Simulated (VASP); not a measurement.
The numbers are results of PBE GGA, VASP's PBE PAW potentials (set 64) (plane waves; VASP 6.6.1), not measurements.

The input files of a VASP run:

INCAR:
```
GGA = PE   # PBE
LASPH = T
SIGMA = 0.1
LDIPOL = T
LWAVE = F
ALGO = Normal
LVHAR = T
DIPOL = 0.5 0.5 0.5
NELMIN = 4
LCHARG = F
ISMEAR = 1   # Methfessel-Paxton
LMAXMIX = 6
NELM = 100   # most electronic steps
PREC = Normal
SYSTEM = Pt(211) slab
LORBIT = 11   # lm-projected
ENCUT = 400
EDIFF = 1E-6   # SCF stop (eV)
LREAL = F
IDIPOL = 3
```

### POSCAR
```
Pt(211) slab
1
    6.8705662287     0.0000000000     0.0000000000
    0.0000000000     2.8048974085     0.0000000000
    0.0000000000     0.0000000000    24.8952367509
Pt
12
Direct
  0.7091170911   0.2500000000   0.3302164863
  0.0336176690   0.7500000000   0.3535941092
  0.3533954963   0.2500000000   0.3797039529
  0.6731446341   0.7500000000   0.4225678154
  0.0092397495   0.2500000000   0.4514500620
  0.3356312334   0.7500000000   0.4819347567
  0.6643687666   0.2500000000   0.5180652433
  0.9907602505   0.7500000000   0.5485499380
  0.3268553659   0.2500000000   0.5774321846
  0.6466045037   0.7500000000   0.6202960471
  0.9663823310   0.2500000000   0.6464058908
  0.2908829089   0.7500000000   0.6697835137
```

### KPOINTS
```
Automatic mesh
0
Gamma
4 10 1
0 0 0
```

POTCAR, in this order: Pt (PBE.64 set). Program: vasp_std. Read from the step before: WAVECAR.

The resulting files:

**OSZICAR**
```
       N       E                     dE             d eps       ncg     rms          rms(c)
DAV:   1    -0.691288699206E+02   -0.69129E+02   -0.56305E-03  2928   0.329E-01    0.439E-01
DAV:   2    -0.691575854803E+02   -0.28716E-01   -0.14067E-01  2992   0.175E+00    0.205E+00
DAV:   3    -0.691273202758E+02    0.30265E-01   -0.89623E-02  3376   0.141E+00    0.196E-01
DAV:   4    -0.691273230283E+02   -0.27525E-05   -0.20582E-03  2840   0.190E-01    0.632E-02
DAV:   5    -0.691273342103E+02   -0.11182E-04   -0.10953E-04  3352   0.493E-02    0.260E-02
DAV:   6    -0.691273330388E+02    0.11716E-05   -0.16641E-05  2992   0.232E-02    0.109E-02
DAV:   7    -0.691273335993E+02   -0.56047E-06   -0.38542E-06  1680   0.928E-03
   1 F= -.69127334E+02 E0= -.69127388E+02  d E =0.163599E-03
```

**OUTCAR**
```
------------------------ aborting loop because EDIFF is reached ----------------------------------------
  FORCE on cell =-STRESS in cart. coord.  units (eV):
  Direction    XX          YY          ZZ          XY          YZ          ZX
  --------------------------------------------------------------------------------------
  Total       -4.5772995     -9.1287621      0.0475484      0.0000000      0.0000000      0.0481939
  in kB      -15.2860102    -30.4857371      0.1587892      0.0000000      0.0000000      0.1609447
  external PRESSURE =     -15.2043194 kB  Pullay stress =       0.0000000 kB
  volume of cell :      479.76
      direct lattice vectors                 reciprocal lattice vectors
     6.870566229  0.000000000  0.000000000     0.145548411  0.000000000  0.000000000
     0.000000000  2.804897409  0.000000000     0.000000000  0.356519278  0.000000000
     0.000000000  0.000000000 24.895236751     0.000000000  0.000000000  0.040168327
 POSITION                                       TOTAL-FORCE (eV/Angst)
 -----------------------------------------------------------------------------------
      4.87204      0.70122      8.22082        -0.003308      0.000000     -0.015932
      0.23097      2.10367      8.80281        -0.020935      0.000000     -0.005671
      2.42803      0.70122      9.45282         0.027174      0.000000     -0.010663
      4.62488      2.10367     10.51993        -0.018707      0.000000      0.019741
      0.06348      0.70122     11.23896         0.020404     -0.000000     -0.006121
      2.30598      2.10367     11.99788        -0.012702      0.000000     -0.023980
      4.56459      0.70122     12.89736         0.012702      0.000000      0.023980
      6.80708      2.10367     13.65628        -0.020404      0.000000      0.006121
      2.24568      0.70122     14.37531         0.018707     -0.000000     -0.019741
      4.44254      2.10367     15.44242        -0.027174      0.000000      0.010663
      6.63959      0.70122     16.09243         0.020935      0.000000      0.005671
      1.99853      2.10367     16.67442         0.003308      0.000000      0.015932
 -----------------------------------------------------------------------------------
    total drift:                                0.000000      0.000000      0.000000
  FREE ENERGIE OF THE ION-ELECTRON SYSTEM (eV)
  ---------------------------------------------------
  free  energy   TOTEN  =       -69.1273335993 eV

  energy  without entropy=      -69.1274971980  energy(sigma->0) =      -69.12738813

 total charge

# of ion       s       p       d       tot
------------------------------------------
    1        0.643   0.399   8.044   9.086
    2        0.645   0.480   7.996   9.121
    3        0.634   0.484   7.995   9.114
    4        0.629   0.585   8.022   9.236
    5        0.612   0.550   8.028   9.190
    6        0.619   0.563   8.022   9.205
    7        0.619   0.563   8.022   9.205
    8        0.612   0.550   8.028   9.190
    9        0.629   0.585   8.022   9.236
   10        0.634   0.484   7.995   9.114
   11        0.645   0.480   7.996   9.121
   12        0.643   0.399   8.044   9.086
--------------------------------------------------
tot          7.564   6.123  96.215 109.902
```
(Selected blocks of OUTCAR.)

The cell is a thin slab with vacuum, built from Pt (fcc): (211) face.
